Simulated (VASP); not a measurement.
Calculation: PBE GGA with D3 dispersion (zero damping), VASP's PBE PAW potentials (set 64) (plane waves; VASP 6.6.1).

VASP input:

File KPOINTS:
```
Automatic mesh
0
Gamma
8 8 8
0 0 0
```

**POSCAR**
```
SrTe
1.0
  0.0000000000   3.3327105171   3.3327105171
  3.3327105171   0.0000000000   3.3327105171
  3.3327105171   3.3327105171   0.0000000000
Sr Te
1 1
direct
  0.0000000000   1.0000000000   0.0000000000
  0.5000000000   0.5000000000   0.5000000000
```

### INCAR
```
SYSTEM  =  SrTe
PREC  =  Accurate; ENCUT  =  520; LREAL  =  .FALSE.
LASPH  =  .TRUE.
EDIFF  =  1E-7; NELM  =  100; ALGO  =  Normal
LMAXMIX  =  4
ISMEAR  =  -5
GGA  =  PE; IVDW  =  11
ISIF  =  2
LWAVE  =  .FALSE.; LCHARG  =  .TRUE.; LORBIT  =  11
NEDOS  =  601
```

POTCAR, in this order: Sr_sv Te (PBE.64 set). Program: vasp_std.

The run wrote:

OSZICAR:
```
       N       E                     dE             d eps       ncg     rms          rms(c)
DAV:   1     0.692270613209E+02    0.69227E+02   -0.70817E+03   696   0.116E+03
DAV:   2    -0.382579872552E+01   -0.73053E+02   -0.68508E+02   820   0.200E+02
DAV:   3    -0.815778826425E+01   -0.43320E+01   -0.42881E+01   980   0.444E+01
DAV:   4    -0.835074242648E+01   -0.19295E+00   -0.19281E+00  1076   0.869E+00
DAV:   5    -0.835336622070E+01   -0.26238E-02   -0.26237E-02   924   0.101E+00    0.151E+01
DAV:   6    -0.825824141990E+01    0.95125E-01   -0.19181E-01   868   0.260E+00    0.914E+00
DAV:   7    -0.826344742261E+01   -0.52060E-02   -0.21836E-01   964   0.319E+00    0.916E-01
DAV:   8    -0.826276981871E+01    0.67760E-03   -0.26364E-02   852   0.830E-01    0.280E-01
DAV:   9    -0.826303257980E+01   -0.26276E-03   -0.90374E-04   916   0.243E-01    0.872E-02
DAV:  10    -0.826322056651E+01   -0.18799E-03   -0.14998E-04   836   0.859E-02    0.209E-02
DAV:  11    -0.826324591249E+01   -0.25346E-04   -0.28589E-05   916   0.366E-02    0.235E-02
DAV:  12    -0.826324636955E+01   -0.45706E-06   -0.19967E-06   956   0.819E-03    0.194E-03
DAV:  13    -0.826324641842E+01   -0.48872E-07   -0.18755E-07   900   0.276E-03
   1 F= -.87283458E+01 E0= -.87283458E+01  d E =0.000000E+00
```

**OUTCAR**
```
------------------------ aborting loop because EDIFF is reached ----------------------------------------
 Edisp (eV)   -0.46510
  FORCE on cell =-STRESS in cart. coord.  units (eV):
  Direction    XX          YY          ZZ          XY          YZ          ZX
  --------------------------------------------------------------------------------------
  Total      -0.00817    -0.00817    -0.00817     0.00000     0.00000     0.00000
  in kB      -0.17677    -0.17677    -0.17677     0.00000     0.00000     0.00000
  external pressure =       -0.18 kB  Pullay stress =        0.00 kB
  volume of cell :       74.03
      direct lattice vectors                 reciprocal lattice vectors
     0.000000000  3.332710517  3.332710517    -0.150028032  0.150028032  0.150028032
     3.332710517  0.000000000  3.332710517     0.150028032 -0.150028032  0.150028032
     3.332710517  3.332710517  0.000000000     0.150028032  0.150028032 -0.150028032
 POSITION                                       TOTAL-FORCE (eV/Angst)
 -----------------------------------------------------------------------------------
      0.00000      0.00000      0.00000        -0.000000     -0.000000     -0.000000
      3.33271      3.33271      3.33271         0.000000      0.000000      0.000000
 -----------------------------------------------------------------------------------
    total drift:                                0.000000      0.000000      0.000000
  FREE ENERGIE OF THE ION-ELECTRON SYSTEM (eV)
  ---------------------------------------------------
  free  energy   TOTEN  =        -8.7283457894 eV

  energy  without entropy=       -8.7283457894  energy(sigma->0) =       -8.72834579

 total charge

# of ion       s       p       d       tot
------------------------------------------
    1        2.009   5.772   0.190   7.971
    2        1.337   2.151   0.004   3.491
--------------------------------------------------
tot          3.346   7.923   0.194  11.462
```
(Selected blocks of OUTCAR.)

OUTCAR:
```
 val. band max:        2.8372716609   @ k =   0.0000   0.0000   0.0000

 cond. band min:       4.5374352709   @ k =   0.5000   0.5000   0.0000


 Fermi energy:         2.8560088181

 k-point     1 :       0.0000    0.0000    0.0000
  band No.  band energies     occupation
      1     -31.8487      2.00000
      2     -13.8406      2.00000
      3     -13.8406      2.00000
      4     -13.8406      2.00000
      5      -7.1353      2.00000
      6       2.8373      2.00000
      7       2.8373      2.00000
      8       2.8373      2.00000
      9       5.6807      0.00000
     10       6.1098      0.00000
     11       6.1098      0.00000
     12       6.1098      0.00000

 k-point     2 :       0.1250    0.0000    0.0000
  band No.  band energies     occupation
      1     -31.8480      2.00000
      2     -13.8596      2.00000
      3     -13.8414      2.00000
      4     -13.8414      2.00000
      5      -7.0503      2.00000
      6       2.1665      2.00000
      7       2.6121      2.00000
      8       2.6121      2.00000
      9       5.9683      0.00000
     10       6.3182      0.00000
     11       6.3182      0.00000
     12       6.6110      0.00000

 k-point     3 :       0.2500    0.0000    0.0000
  band No.  band energies     occupation
      1     -31.8465      2.00000
      2     -13.9048      2.00000
      3     -13.8434      2.00000
      4     -13.8434      2.00000
      5      -6.8350      2.00000
      6       1.1000      2.00000
      7       2.1853      2.00000
      8       2.1853      2.00000
      9       6.0625      0.00000
     10       6.8456      0.00000
     11       6.8456      0.00000
     12       7.9878      0.00000

 k-point     4 :       0.3750    0.0000    0.0000
  band No.  band energies     occupation
      1     -31.8450      2.00000
      2     -13.9486      2.00000
      3     -13.8454      2.00000
      4     -13.8454      2.00000
      5      -6.6024      2.00000
      6       0.2999      2.00000
...
```

Unless said otherwise, spin-orbit coupling is left out, though it shifts the bands of the heavy elements here.

The compound is SrTe in the rock salt structure. It was relaxed first.
